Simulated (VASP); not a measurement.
# A vacancy on the Ba site in a supercell of Ba2H3NO6

Wanted: what a vacancy on the Ba site costs in Ba2H3NO6 and how the lattice relaxes round it. The start is a cell from a database of measured crystal structures.

Program: VASP 6.6.1. Level of theory: LDA; plane waves and PAW (Ba_sv, O, N, H), in the first sound run; inputs show where later runs differ. Results are calculated unless marked as measured.

### Step 1. The host crystal

The structure is hexagonal, space group P-62m (No. 189). Conventional cell: a = 6.907 Å, b = 6.907 Å, c = 3.803 Å, α = 90.00°, β = 90.00°, γ = 120.00°. Nearest to Ba lie 9 O at 2.78 to 2.98 Å and 6 H at 2.99 Å. O has 1 H at 0.81 Å and 4 Ba at 2.78 Å nearest. O has 1 N at 1.24 Å and 4 H at 2.75 Å and 2 Ba at 2.98 Å nearest. N has 3 O at 1.24 Å nearest. H has 5 O at 0.81 to 2.75 Å and 2 N at 2.97 Å and 4 Ba at 2.99 Å nearest. Farther neighbours and most contacts between anions are not listed.

### Step 2. The host at zero pressure

First cell and atoms are relaxed at a raised cutoff, so that later runs start from this functional's own cell.

INCAR reads:

```
SYSTEM = Ba2H3NO6
PREC = Normal
ENCUT = 520
EDIFF = 1E-05
NELM = 120
ISMEAR = 0
SIGMA = 0.05
LREAL = Auto
ALGO = Fast
GGA = CA
NBANDS = 44
LORBIT = 11
LWAVE = .FALSE.
LCHARG = .FALSE.
KPAR = 4
IBRION = 2
NSW = 40
ISIF = 3
EDIFFG = -0.03
POTIM = 0.4
```

POSCAR reads:

```
Ba2H3NO6
1.0
    6.9069000000      0.0000000000      0.0000000000
   -3.4534500000      5.9815508614      0.0000000000
    0.0000000000      0.0000000000      3.8028000000
Ba O N H
2 6 1 3
Direct
    0.6666666667      0.3333333333      0.0000000000
    0.3333333333      0.6666666667      0.0000000000
    0.0000000000      0.4486000000      0.5000000000
    0.5514000000      0.5514000000      0.5000000000
    0.4486000000      0.0000000000      0.5000000000
    0.8204000000      0.0000000000      0.0000000000
    0.0000000000      0.8204000000      0.0000000000
    0.1796000000      0.1796000000      0.0000000000
    0.0000000000      0.0000000000      0.0000000000
    0.0000000000      0.3310000000      0.5000000000
    0.6690000000      0.6690000000      0.5000000000
    0.3310000000      0.0000000000      0.5000000000
```

KPOINTS reads:

```
Automatic mesh
0
Gamma
3 3 4
0 0 0
```

Potentials, in the order of the species: Ba_sv, O, N and H (LDA family, release 64).

Run with:

```bash
$ mpirun -np 4 vasp_std
```

What it wrote:

```text
[banner, memory and clock lines left out]
running    4 mpi-ranks, on    1 nodes
[...]
LDA part: xc-table for (Slater(with rela. corr.)+CA(PZ))
 , standard interpolation
 POSCAR, INCAR and KPOINTS ok, starting setup
[...]
entering main loop
       N       E                     dE             d eps       ncg     rms          rms(c)
DAV:   1     0.411909424363E+03    0.41191E+03   -0.32618E+04   792   0.135E+03
DAV:   2    -0.531722592174E+02   -0.46508E+03   -0.44450E+03  1012   0.301E+02
DAV:   3    -0.851646295956E+02   -0.31992E+02   -0.31752E+02  1020   0.834E+01
DAV:   4    -0.861419857351E+02   -0.97736E+00   -0.97563E+00  1232   0.121E+01
[...]
RMM:  15    -0.738718481798E+02   -0.47522E-04   -0.56424E-04   829   0.515E-02    0.108E-02
RMM:  16    -0.738718660669E+02   -0.17887E-04   -0.19518E-04   657   0.276E-02    0.532E-03
RMM:  17    -0.738718750749E+02   -0.90080E-05   -0.95078E-05   625   0.171E-02
   1 F= -.73871875E+02 E0= -.73871875E+02  d E =-.738719E+02
[... from here on, the cycles between the ionic steps are left out ...]
   2 F= -.62060916E+02 E0= -.62058035E+02  d E =0.118110E+02
   4 F= -.67517854E+02 E0= -.67517854E+02  d E =0.635402E+01
   7 F= -.76934284E+02 E0= -.76934284E+02  d E =-.306241E+01
  10 F= -.76998690E+02 E0= -.76998690E+02  d E =-.312682E+01
  13 F= -.77069993E+02 E0= -.77069993E+02  d E =-.713030E-01
  16 F= -.77076706E+02 E0= -.77076706E+02  d E =-.384393E-02
  19 F= -.77092578E+02 E0= -.77092578E+02  d E =-.928371E-03
  22 F= -.77100621E+02 E0= -.77100621E+02  d E =-.897080E-02
  25 F= -.77102732E+02 E0= -.77102732E+02  d E =-.199877E-02
  28 F= -.77108989E+02 E0= -.77108989E+02  d E =-.116478E-02
  31 F= -.77110496E+02 E0= -.77110496E+02  d E =-.131238E-02
  34 F= -.77110949E+02 E0= -.77110949E+02  d E =-.358433E-03
  37 F= -.77111773E+02 E0= -.77111773E+02  d E =-.118240E-02
  39 F= -.77111739E+02 E0= -.77111739E+02  d E =-.114864E-02
  40 F= -.77111772E+02 E0= -.77111772E+02  d E =-.118140E-02
[...]
```

The job ended after 1.9 min (4 MPI ranks of Intel Xeon 6975P-C (Granite Rapids), shared host; peak memory 0.81 GiB).

The logs omit lines about the potential files and the build; timing stands in the text.

Parts of OUTCAR (step 2):

```text
 k-point     1 :       0.0000    0.0000    0.0000
  band No.  band energies     occupation
    ...
     28      -0.7546      2.00000
     29      -0.7062      2.00000
     30       0.0481      2.00000
     31       0.0481      2.00000
     32       0.2091      2.00000
     33       3.2375      0.00000
     34       4.3805      0.00000
     35       5.1004      0.00000
     36       6.9825      0.00000
     37       6.9825      0.00000
    ...

  Total        0.0225862      0.0225862      0.1532802      0.0000000      0.0000000      0.0000000
  in kB        0.2417319      0.2417319      1.6405031      0.0000000      0.0000000      0.0000000
  external PRESSURE =       0.7079889 kB  Pullay stress =       0.0000000 kB

 POSITION                                       TOTAL-FORCE (eV/Angst)
 -----------------------------------------------------------------------------------
      3.40514      1.96596     -0.00000        -0.000000     -0.000000      0.000000
     -0.00000      3.93192     -0.00000        -0.000000      0.000000      0.000000
     -1.52005      2.63280      1.86350         0.002760     -0.004780      0.000000
      1.88509      3.26508      1.86350         0.002760      0.004780     -0.000000
      3.04010     -0.00000      1.86350        -0.005519      0.000000     -0.000000
      5.55406      0.00000      0.00000        -0.000442      0.000000     -0.000000
     -2.77703      4.80996     -0.00000         0.000221     -0.000383      0.000000
      0.62811      1.08792     -0.00000         0.000221      0.000383     -0.000000
      0.00000      0.00000      0.00000        -0.000000      0.000000      0.000000
      5.78063      1.78342      1.86350         0.020261     -0.035092      0.000000
      2.37549      4.11446      1.86350         0.020261      0.035092     -0.000000
      2.05931     -0.00000      1.86350        -0.040521      0.000000      0.000000
 -----------------------------------------------------------------------------------
    total drift:                                0.000132      0.000228      0.000009

  FREE ENERGIE OF THE ION-ELECTRON SYSTEM (eV)
  ---------------------------------------------------
  free  energy   TOTEN  =       -77.1117721199 eV

  energy  without entropy=      -77.1117721199  energy(sigma->0) =      -77.11177212

[... 19 further parts left out ...]
[key lines of the parts left out:]
E-fermi :   0.6661
```

CONTCAR:

```
Ba2H3NO6
   1.00000000000000
     6.8102841371956355    0.0000000000000000    0.0000000000000000
    -3.4051420685978178    5.8978790698028138   -0.0000000000000000
    -0.0000000000000000   -0.0000000000000000    3.7269916876388232
  Ba              O               N               H
     2     6     1     3
Direct
     0.6666666667000030    0.3333333332999970    0.0000000000000000
     0.3333333332999970    0.6666666667000030    0.0000000000000000
     0.0000000000000006    0.4463980602435215    0.5000000000000000
     0.5536019397564792    0.5536019397564788    0.5000000000000000
     0.4463980602435205    0.0000000000000000    0.5000000000000000
     0.8155405647065541    0.0000000000000000    0.0000000000000000
     0.0000000000000000    0.8155405647065540    0.0000000000000000
     0.1844594352934460    0.1844594352934461    0.0000000000000000
     0.0000000000000000    0.0000000000000000    0.0000000000000000
     0.9999999999999994    0.3023827024336443    0.5000000000000000
     0.6976172975663550    0.6976172975663555    0.5000000000000000
     0.3023827024336456    0.0000000000000000    0.5000000000000000
```

Relaxation path (22 of 40):

| step | energy less that of the first step (eV) | largest force (eV/Å) | pressure (GPa) | volume (Å³) |
| --- | --- | --- | --- | --- |
| 1 | 0.0000 | 15.3835 | 11.55 | 157.11 |
| 3 | 9.3547 | 4.0047 | -16.11 | 171.48 |
| 5 | -0.1877 | 5.2806 | -11.32 | 162.68 |
| 7 | -3.0624 | 1.6447 | -0.63 | 158.49 |
| 8 | -3.1230 | 0.3683 | -2.82 | 159.01 |
| 10 | -3.1268 | 0.2470 | -2.26 | 158.87 |
| 12 | -3.1978 | 0.3467 | 0.20 | 151.49 |
| 14 | -3.1829 | 0.8516 | -0.88 | 150.69 |
| 16 | -3.2048 | 0.1611 | 0.06 | 150.88 |
| 18 | -3.2198 | 0.5296 | 0.29 | 150.91 |
| 20 | -3.2232 | 0.4102 | 0.13 | 150.95 |
| 21 | -3.2268 | 0.2500 | -0.11 | 151.02 |
| 23 | -3.2289 | 0.0398 | -0.44 | 151.12 |
| 25 | -3.2309 | 0.0438 | -0.34 | 150.84 |
| 27 | -3.2359 | 0.1344 | 0.10 | 149.60 |
| 29 | -3.2373 | 0.0957 | 0.12 | 149.43 |
| 31 | -3.2386 | 0.1091 | 0.30 | 149.43 |
| 33 | -3.2387 | 0.1451 | 0.39 | 149.43 |
| 34 | -3.2391 | 0.1217 | 0.31 | 149.48 |
| 36 | -3.2393 | 0.1144 | -0.18 | 149.91 |
| 38 | -3.2399 | 0.0408 | 0.05 | 149.71 |
| 40 | -3.2399 | 0.0405 | 0.07 | 149.70 |

| conventional cell, symmetrised | before | after | change |
| --- | --- | --- | --- |
| a (Å) | 6.907 | 6.810 | -1.4 % |
| b (Å) | 6.907 | 6.810 | -1.4 % |
| c (Å) | 3.803 | 3.727 | -2.0 % |
| volume (Å³/atom) | 13.09 | 12.47 | -4.7 % |

The atoms that moved most (Å, as changes of fractional coordinates times the final cell):

| atom | dx | dy | dz | length |
| --- | --- | --- | --- | --- |
| H12 | -0.195 | 0.000 | 0.000 | 0.195 |
| H10 | 0.097 | -0.169 | 0.000 | 0.195 |
| H11 | 0.097 | 0.169 | 0.000 | 0.195 |
| O6 | -0.033 | 0.000 | 0.000 | 0.033 |
| O7 | 0.017 | -0.029 | 0.000 | 0.033 |
| O8 | 0.017 | 0.029 | 0.000 | 0.033 |
| O3 | 0.007 | -0.013 | 0.000 | 0.015 |
| O4 | 0.007 | 0.013 | 0.000 | 0.015 |

Final coordinates:

```xyz
12
Lattice="6.8103 0.0000 0.0000 -3.4051 5.8979 0.0000 0.0000 0.0000 3.7270" Properties=species:S:1:pos:R:3 pbc="T T T"
Ba    3.4051    1.9660    0.0000
Ba    0.0000    3.9319    0.0000
O    -1.5200    2.6328    1.8635
O     1.8851    3.2651    1.8635
O     3.0401    0.0000    1.8635
O     5.5541    0.0000    0.0000
O    -2.7770    4.8100    0.0000
O     0.6281    1.0879    0.0000
N     0.0000    0.0000    0.0000
H    -1.0297    1.7834    1.8635
H     2.3755    4.1145    1.8635
H     2.0593    0.0000    1.8635
```

The run used up its steps with a largest force of 0.04 eV/Å at its last finished step, so it is continued.

### Step 3. Going on with the relaxation

The relaxation goes on from where it stopped.

Changes to INCAR since step 2:

```diff
@@ -15,3 +15,3 @@
 KPAR = 4
-IBRION = 2
+IBRION = 1
 NSW = 40
@@ -19,2 +19,2 @@
 EDIFFG = -0.03
-POTIM = 0.4
+POTIM = 0.3
```

POSCAR reads:

```
Ba2H3NO6
1.0
    6.8102841372      0.0000000000      0.0000000000
   -3.4051420686      5.8978790698      0.0000000000
    0.0000000000      0.0000000000      3.7269916876
Ba O N H
2 6 1 3
Direct
    0.6666666667      0.3333333333      0.0000000000
    0.3333333333      0.6666666667      0.0000000000
    0.0000000000      0.4463980602      0.5000000000
    0.5536019398      0.5536019398      0.5000000000
    0.4463980602      0.0000000000      0.5000000000
    0.8155405647      0.0000000000      0.0000000000
    0.0000000000      0.8155405647      0.0000000000
    0.1844594353      0.1844594353      0.0000000000
    0.0000000000      0.0000000000      0.0000000000
    1.0000000000      0.3023827024      0.5000000000
    0.6976172976      0.6976172976      0.5000000000
    0.3023827024      0.0000000000      0.5000000000
```

KPOINTS is that of step 2.

Run with:

```bash
$ mpirun -np 4 vasp_std
```

What it wrote:

```text
[... set-up lines as in an earlier step ...]
 entering main loop
       N       E                     dE             d eps       ncg     rms          rms(c)
DAV:   1     0.386879268542E+03    0.38688E+03   -0.32736E+04   792   0.136E+03
DAV:   2    -0.606318505142E+02   -0.44751E+03   -0.42969E+03  1068   0.295E+02
DAV:   3    -0.864505700580E+02   -0.25819E+02   -0.25625E+02   960   0.746E+01
DAV:   4    -0.872331280774E+02   -0.78256E+00   -0.78154E+00  1256   0.103E+01
DAV:   5    -0.872392136691E+02   -0.60856E-02   -0.60843E-02   952   0.103E+00    0.193E+01
RMM:   6    -0.777521749582E+02    0.94870E+01   -0.35098E+01   792   0.220E+01    0.823E+00
RMM:   7    -0.774406340110E+02    0.31154E+00   -0.30855E+00   829   0.660E+00    0.533E+00
RMM:   8    -0.771045320121E+02    0.33610E+00   -0.11765E+00   818   0.489E+00    0.121E+00
RMM:   9    -0.770975941185E+02    0.69379E-02   -0.29602E-01   897   0.180E+00    0.527E-01
RMM:  10    -0.770997634550E+02   -0.21693E-02   -0.65625E-02   884   0.944E-01    0.218E-01
RMM:  11    -0.771012714853E+02   -0.15080E-02   -0.23819E-02   942   0.477E-01    0.215E-01
RMM:  12    -0.771008500165E+02    0.42147E-03   -0.70275E-03   918   0.252E-01    0.695E-02
RMM:  13    -0.771011338645E+02   -0.28385E-03   -0.34535E-03   934   0.166E-01    0.534E-02
RMM:  14    -0.771011876178E+02   -0.53753E-04   -0.11788E-03   867   0.888E-02    0.147E-02
RMM:  15    -0.771012477137E+02   -0.60096E-04   -0.63325E-04   816   0.480E-02    0.912E-03
RMM:  16    -0.771012674238E+02   -0.19710E-04   -0.19100E-04   667   0.290E-02    0.859E-03
RMM:  17    -0.771012759804E+02   -0.85566E-05   -0.10645E-04   612   0.192E-02    0.211E-03
RMM:  18    -0.771012799720E+02   -0.39915E-05   -0.40214E-05   585   0.133E-02
   1 F= -.77101280E+02 E0= -.77101280E+02  d E =-.771013E+02
 BRION: g(F)=  0.157E-03 g(S)=  0.616E-04
 bond charge predicted
       N       E                     dE             d eps       ncg     rms          rms(c)
DAV:   1    -0.771014754502E+02   -0.19947E-03   -0.49156E-03   836   0.393E-01    0.693E-02
RMM:   2    -0.771013987735E+02    0.76677E-04   -0.27138E-04   817   0.802E-02    0.256E-02
RMM:   3    -0.771013858352E+02    0.12938E-04   -0.66779E-05   750   0.355E-02    0.804E-03
RMM:   4    -0.771013839761E+02    0.18592E-05   -0.94450E-06   512   0.123E-02
   2 F= -.77101384E+02 E0= -.77101384E+02  d E =-.104004E-03
 BRION: g(F)=  0.289E-03 g(S)=  0.809E-04 retain N=  1 mean eig= 0.32
 eig:   0.318
 bond charge predicted
       N       E                     dE             d eps       ncg     rms          rms(c)
DAV:   1    -0.771014612920E+02   -0.75457E-04   -0.58287E-03   892   0.366E-01    0.217E-02
RMM:   2    -0.771014672698E+02   -0.59777E-05   -0.15803E-04   691   0.552E-02    0.129E-02
RMM:   3    -0.771014650568E+02    0.22129E-05   -0.11650E-05   517   0.166E-02
   3 F= -.77101465E+02 E0= -.77101465E+02  d E =-.810808E-04
 BRION: g(F)=  0.785E-04 g(S)=  0.333E-04 retain N=  1 mean eig= 0.50
 eig:   0.496
 reached required accuracy - stopping structural energy minimisation
```

Wall time 13 s (4 MPI ranks); peak memory 0.78 GiB.

OUTCAR, selected parts (step 3):

```text
  LATTYP: Found a hexagonal cell.
 ALAT       =     6.8102841372
 C/A-ratio  =     0.5472593525

The static configuration has the point symmetry D_3h.

 Found      9 irreducible k-points:

   ENCUT  =  520.0 eV  38.22 Ry    6.18 a.u.  12.66 12.66  6.93*2*pi/ulx,y,z

   NELECT =      64.0000    total number of electrons

 E-fermi :   0.5996

 k-point     1 :       0.0000    0.0000    0.0000
  band No.  band energies     occupation
    ...
     28      -0.7551      2.00000
     29      -0.7091      2.00000
     30       0.0474      2.00000
     31       0.0474      2.00000
     32       0.2075      2.00000
     33       3.2337      0.00000
     34       4.3751      0.00000
     35       5.0997      0.00000
     36       6.9787      0.00000
     37       6.9787      0.00000
    ...

 k-point     2 :       0.3333    0.0000    0.0000
  band No.  band energies     occupation
    ...
     28      -0.7153      2.00000
     29      -0.5451      2.00000
     30      -0.3297      2.00000
     31       0.0193      2.00000
     32       0.0750      2.00000
     33       3.1698      0.00000
     34       4.9760      0.00000
     35       5.6216      0.00000
     36       6.5428      0.00000
     37       6.6126      0.00000
    ...

  Total       -0.0346592     -0.0346592      0.1068542      0.0000000      0.0000000      0.0000000
  in kB       -0.3707731     -0.3707731      1.1430936      0.0000000      0.0000000      0.0000000
  external PRESSURE =       0.1338491 kB  Pullay stress =       0.0000000 kB

  energy-cutoff  :      520.00
  volume of cell :      149.77
      direct lattice vectors                 reciprocal lattice vectors
     6.810339550  0.000000000  0.000000000     0.146835557  0.084775548 -0.000000000
    -3.405169775  5.897927059  0.000000000     0.000000000  0.169551097 -0.000000000
     0.000000000  0.000000000  3.728654062     0.000000000 -0.000000000  0.268193290

 POSITION                                       TOTAL-FORCE (eV/Angst)
 -----------------------------------------------------------------------------------
      3.40517      1.96598      0.00000         0.000000     -0.000000      0.000000
     -0.00000      3.93195      0.00000         0.000000     -0.000000      0.000000
     -1.51973      2.63225      1.86433         0.010085     -0.017468     -0.000000
      1.88544      3.26568      1.86433         0.010085      0.017468      0.000000
      3.03946      0.00000      1.86433        -0.020170     -0.000000      0.000000
      5.55408      0.00000     -0.00000        -0.002910     -0.000000      0.000000
     -2.77704      4.80998      0.00000         0.001455     -0.002520     -0.000000
      0.62813      1.08795      0.00000         0.001455      0.002520      0.000000
      0.00000      0.00000     -0.00000         0.000000     -0.000000      0.000000
     -1.02911      1.78248      1.86433         0.011058     -0.019153      0.000000
      2.37605      4.11545      1.86433         0.011058      0.019153     -0.000000
      2.05823      0.00000      1.86433        -0.022116     -0.000000      0.000000
 -----------------------------------------------------------------------------------
    total drift:                                0.000110      0.000191      0.000009

  FREE ENERGIE OF THE ION-ELECTRON SYSTEM (eV)
  ---------------------------------------------------
  free  energy   TOTEN  =       -77.1014650568 eV

  energy  without entropy=      -77.1014650568  energy(sigma->0) =      -77.10146506

 reached required accuracy - stopping structural energy minimisation

 total charge
# of ion       s       p       d       tot
------------------------------------------
    1        2.006   5.630   0.304   7.940
    2        2.006   5.630   0.304   7.940
    3        1.550   3.519   0.000   5.069
    4        1.550   3.519   0.000   5.069
    5        1.550   3.519   0.000   5.069
    6        1.576   3.493   0.000   5.070
    7        1.576   3.493   0.000   5.070
    8        1.576   3.493   0.000   5.070
    9        1.203   2.600   0.000   3.803
   10        0.608   0.120   0.000   0.728
   11        0.608   0.120   0.000   0.728
   12        0.608   0.120   0.000   0.728
--------------------------------------------------
tot         16.418  35.255   0.608  52.280

[... 4 parts as in an earlier step ...]

[... 6 further parts left out ...]
```

The gap is read on the k-mesh alone, so it is an upper bound where the band edges lie off the mesh. Harder data sets than Ba_sv exist (the GW ones), and pressures, volumes and forces can shift noticeably with them. The run keeps the 12 symmetry operations of its start, so it cannot find a distortion of lower symmetry.

Little changed from the start: no atom moved by 0.005 Å and no cell edge by 0.1 %.

A gap read on the k-mesh alone can miss the band edges.

Numbers from this step:

| Quantity | Value |
| --- | --- |
| electronic cycles | 25 |
| electrons | 64 |
| free energy (TOTEN) | -77.1015 eV |
| Fermi energy | 0.5996 eV |
| labelled metallic, from the levels on this mesh | no |
| gap on the k-mesh | 2.333 eV |
| least direct gap on the k-mesh | 2.333 eV |

The run ended after 3 ionic steps, 0.000 eV below its first step, once forces and stress met EDIFFG = -0.03.

(Continued in part 2 of 13.)

[Lines on the potential files, build, host, timing and source positions are cut from VASP's logs without a mark.]

[Logs are printed without paths, hosts, clocks, repeated set-up lines and the standing remarks that a program may print on its own settings, such as how far it seeks lower states.]

[Hosts, paths, dates, database ids (printed as entryN), source tags and the programs' standing remarks are cut or masked in the printed files.]

[In band tables of VASP the shares of atoms and orbitals are scaled to a sum of 1 inside the atoms' spheres.]

[Runs that stopped without an error message from VASP are left out.]
